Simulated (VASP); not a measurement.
# Zn2SeS (Cm) in VASP: single point with PBE

Aim: the single point of Zn2SeS with PBE.

Everything below comes from runs of VASP 6.6.1. Logs are shortened: lines on timing, memory, paths and dates and some standing lists are left out, and cuts for length are marked.

### Step 1. The cell of the first run

It takes space group Cm (No. 8, monoclinic). The conventional cell has a = 13.264 Å, b = 4.032 Å, c = 6.784 Å, α = 90.00°, β = 102.24°, γ = 90.00°. Zn (site symmetry m) has 2 S at 2.39 Å and 2 Se at 2.48 Å within 3.2 Å. Zn (site symmetry m) has 3 S at 2.37 to 2.40 Å and 1 Se at 2.50 Å within 3.1 Å. Within 3.2 Å of Zn (site symmetry m) lie 2 S at 2.39 Å and 2 Se at 2.48 to 2.49 Å. Zn (site symmetry m) has 1 S at 2.37 Å and 3 Se at 2.48 to 2.49 Å within 3.1 Å. Within 3.1 Å of S (site symmetry m) lie 4 Zn at 2.37 to 2.40 Å. Within 3.1 Å of S (site symmetry m) lie 4 Zn at 2.37 to 2.39 Å. Within 3.3 Å of Se (site symmetry m) lie 4 Zn at 2.48 to 2.50 Å. Se (site symmetry m) has 4 Zn at 2.48 to 2.49 Å within 3.3 Å.

### Step 2. Single point, PBE

INCAR

```
PREC = Accurate
ENCUT = 500
EDIFF = 1E-6
ISMEAR = 0
SIGMA = 0.02
LREAL = F
LASPH = T
NELM = 120
ALGO = Normal
ISIF = 2
LWAVE = F
LCHARG = F
GGA = PE
NBANDS = 46
GGA_COMPAT = F
```

KPOINTS

```
Automatic mesh
0
Gamma
  8 8 4
```

POSCAR

```
Zn2SeS
1.0
   -2.8507511514      2.8507511514      0.0000000000
   -2.8504539904     -5.7012051418      2.7239301473
    2.8528631597      2.8528631597      5.4544887011
Zn S Se
4 2 2
Direct
    0.0058235895      0.0116471790      0.0115300099
    0.7534139821      0.5068279642      0.2411344240
    0.4941986996     -0.0116026009      0.4879135960
    0.2465384263      0.4930768525      0.7599008823
    0.1895257051      0.3790514102      0.0677058000
    0.9365612368      0.8731224736      0.3086316453
    0.6856098804      0.3712197609      0.5578163616
    0.4383284803      0.8766569606      0.8153672809
```

Potentials or basis: VASP PAW PBE potentials, release 64 (Zn, S, Se).

Started as:

```
$ cat potpaw_PBE.64/Zn/POTCAR potpaw_PBE.64/S/POTCAR potpaw_PBE.64/Se/POTCAR > POTCAR
$ mpirun -np 1 vasp_std > vasp.out
```

OUTCAR:

```text
PREC = Accurate
   ENCUT = 500
   EDIFF = 1E-6
   ISMEAR = 0
   LREAL = F
   LASPH = T
   NELM = 120
   ISIF = 2
   GGA = PE

 ion  position               nearest neighbor table
   1  0.006  0.012  0.012-   5 2.39   6 2.39   8 2.48   8 2.48
   2  0.753  0.507  0.241-   6 2.37   5 2.40   5 2.40   7 2.50
   3  0.494  0.988  0.488-   6 2.39   6 2.39   7 2.48   8 2.49
   4  0.247  0.493  0.760-   5 2.37   7 2.48   7 2.48   8 2.49
   5  0.190  0.379  0.068-   4 2.37   1 2.39   2 2.40   2 2.40
   6  0.937  0.873  0.309-   2 2.37   1 2.39   3 2.39   3 2.39
   7  0.686  0.371  0.558-   4 2.48   4 2.48   3 2.48   2 2.50
   8  0.438  0.877  0.815-   1 2.48   1 2.48   3 2.49   4 2.49

  LATTYP: Found a base centered monoclinic cell.
 ALAT       =    13.2642726757
 B/A-ratio  =     0.3039421037
 C/A-ratio  =     0.5114848994
 COS(beta)  =    -0.2120001654

  Lattice vectors:

 A1 = (  -5.7012051418,  -2.8504539904,   2.7239301473)
 A2 = (  -2.8504539904,  -5.7012051418,   2.7239301473)
 A3 = (   2.8528631597,   2.8528631597,   5.4544887011)

Analysis of symmetry for initial positions (statically):
=====================================================================
 Subroutine PRICEL returns:
 Original cell was already a primitive cell.

 Routine SETGRP: Setting up the symmetry group for a
 base centered monoclinic supercell.

 Subroutine GETGRP returns: Found  2 space group operations
 (whereof  2 operations were pure point group operations)
 out of a pool of  4 trial point group operations.

The static configuration has the point symmetry C_1h.

Analysis of symmetry for dynamics (positions and initial velocities):
=====================================================================
 Subroutine PRICEL returns:
 Original cell was already a primitive cell.

 Routine SETGRP: Setting up the symmetry group for a
 base centered monoclinic supercell.

 Subroutine GETGRP returns: Found  2 space group operations
 (whereof  2 operations were pure point group operations)
 out of a pool of  4 trial point group operations.

The dynamic configuration has the point symmetry C_1h.

 Subroutine INISYM returns: Found  2 space group operations
 (whereof  2 operations are pure point group operations),
 and found     1 'primitive' translations

----------------------------------------------------------------------------------------

                                     Primitive cell

[... 108 lines left out ...]
   ISIF   =      2    stress and relaxation
   ISYM   =      2    0-nonsym 1-usesym 2-fastsym
   POTIM  = 0.5000    time-step for ionic-motion
   TEBEG  =    0.0;   TEEND  =   0.0 temperature during run
   PSTRESS=    0.0 pullay stress
   NELECT =      72.0000    total number of electrons
   NUPDOWN=      -1.0000    fix difference up-down
   EMIN   =  10.00;   EMAX   =-10.00  energy-range for DOS
   EFERMI =   0.00;   METHOD = LEGACY
   ISMEAR =     0;   SIGMA  =   0.02  broadening in eV -4-tet -1-fermi 0-gaus
   EFERMI_NEDOS =   21; number of points for ismear=-14 and -15
   IALGO  =     38    algorithm
   IMIX   =      4    mixing-type and parameters
     AMIX     =   0.40;   BMIX     =  1.00
     AMIX_MAG =   1.60;   BMIX_MAG =  1.00
  volume/ion in A,a.u.               =      22.16       149.54
  Fermi-wavevector in a.u.,A,eV,Ry     =   1.212364  2.291035 19.998187  1.469825
  Thomas-Fermi vector in A             =   2.347850
   LORBIT       =      0    0 simple, 1 ext, 2 COOP (PROOUT), +10 PAW based schemes
   GGA     = PE    functional components
   LHFCALC =     F    Hartree Fock is set to
   AEXX    =    0.0000 exact exchange contribution
   IVDW    =     0    specifies the selected vdW correction
   LEPSILON=     F    determine dielectric tensor
   LRPA    =     F    only Hartree local field effects (RPA)
 non-spin polarized calculation
 Gauss-broadening in eV      SIGMA  =   0.02
  energy-cutoff  :      500.00
  volume of cell :      177.28
 maximum number of plane-waves:      4528
 NGX is ok and might be reduce to    30
   NGX = 15   NGY = 25   NGZ = 25

 number of electron      72.0000028 magnetization

 Free energy of the ion-electron system (eV)
  ---------------------------------------------------
  ext. energy  EPLUGINS =         0.00000000
  ---------------------------------------------------
  free energy    TOTEN  =       -25.67626637 eV

  energy without entropy =      -25.67626637  energy(sigma->0) =      -25.67626637

 E-fermi :   1.6530     XC(G=0):  -9.2772

 val. band max:        1.5425098010   @ k =   0.0000   0.0000   0.0000
 cond. band min:       2.9484719384   @ k =   0.0000   0.0000   0.0000
 fundamental gap:      1.4059621373
 Fermi energy:         1.6530405165

 k-point     1 :       0.0000    0.0000    0.0000
  band No.  band energies     occupation
      1     -11.4455      2.00000
      2     -10.6672      2.00000
      3     -10.5193      2.00000
      4     -10.5101      2.00000
      5      -4.8497      2.00000
      6      -4.8478      2.00000
[... 1165 lines left out ...]
     45       8.1769      0.00000
     46       8.3138      0.00000

 [... further k-points ...]

------------------------ aborting loop because EDIFF is reached ----------------------------------------

  FORCE on cell =-STRESS in cart. coord.  units (eV):
  Direction    XX          YY          ZZ          XY          YZ          ZX
  --------------------------------------------------------------------------------------
  -------------------------------------------------------------------------------------
  Total       -1.5545824     -1.5545824      0.1669877     -0.0040936     -0.0028385     -0.0028385
  in kB      -14.0496632    -14.0496632      1.5091652     -0.0369960     -0.0256532     -0.0256534
  external PRESSURE =      -8.8633871 kB  Pullay stress =       0.0000000 kB

 VOLUME and BASIS-vectors are now :
 -----------------------------------------------------------------------------
  energy-cutoff  :      500.00
  volume of cell :      177.28
      direct lattice vectors                 reciprocal lattice vectors
    -2.850751151  2.850751151  0.000000000    -0.219247959  0.131536781  0.045875608
    -2.850453990 -5.701205142  2.723930147    -0.087711178 -0.087711178  0.091751217
     2.852863160  2.852863160  5.454488701     0.043802295  0.043802295  0.137515381

 POSITION                                       TOTAL-FORCE (eV/Angst)
 -----------------------------------------------------------------------------------
     -0.01691     -0.01691      0.09462        -0.000871     -0.000871      0.003544
     -2.90456     -0.05381      2.69583        -0.001055     -0.001055     -0.002910
     -2.83427     -2.83427      5.35364         0.001223      0.001223     -0.003519
      0.05958      0.05958      5.48798         0.000801      0.000801      0.002859
     -1.42760     -1.42760      1.40181         0.001066      0.001066      0.002507
     -4.27821     -1.42746      4.06175        -0.000173     -0.000173      0.000523
     -1.42127      1.42948      4.05378        -0.001099     -0.001099     -0.002230
     -1.42230     -1.42230      6.83536         0.000107      0.000107     -0.000773
 -----------------------------------------------------------------------------------
    total drift:                               -0.000430     -0.000431     -0.000696

  FREE ENERGIE OF THE ION-ELECTRON SYSTEM (eV)
  ---------------------------------------------------
  free  energy   TOTEN  =       -25.6762663672 eV

  energy  without entropy=      -25.6762663672  energy(sigma->0) =      -25.67626637
```

stdout:

```text
POSCAR found type information on POSCAR ZnS Se
 POSCAR found :  3 types and       8 ions
 scaLAPACK will be used
 LDA part: xc-table for (Slater+PW92), standard interpolation
 POSCAR, INCAR and KPOINTS ok, starting setup
 FFT: planning ... GRIDC
 FFT: planning ... GRID_SOFT
 FFT: planning ... GRID
 WAVECAR not read
 entering main loop
```

Wall time 20 min (1 thread of Intel Xeon 8259CL, shared host); peak memory 0.6 GiB.

What came out:

| Quantity | Value |
| --- | --- |
| Free energy | -25.6763 eV |
| Pressure | -0.9 GPa |
| Largest force | 0.004 eV/Å |
| Band gap on the k mesh | 1.41 eV |

Forces in eV/Å, atoms in the order of the input:
```
Zn  -0.001 -0.001  0.004
Zn  -0.001 -0.001 -0.003
Zn   0.001  0.001 -0.004
Zn   0.001  0.001  0.003
S    0.001  0.001  0.003
S    0.000  0.000  0.001
Se  -0.001 -0.001 -0.002
Se   0.000  0.000 -0.001
```

Stress tensor (GPa, compression positive):
```
-1.40  0.00  0.00
 0.00 -1.40  0.00
 0.00  0.00  0.15
```

A k mesh can miss the band edges.
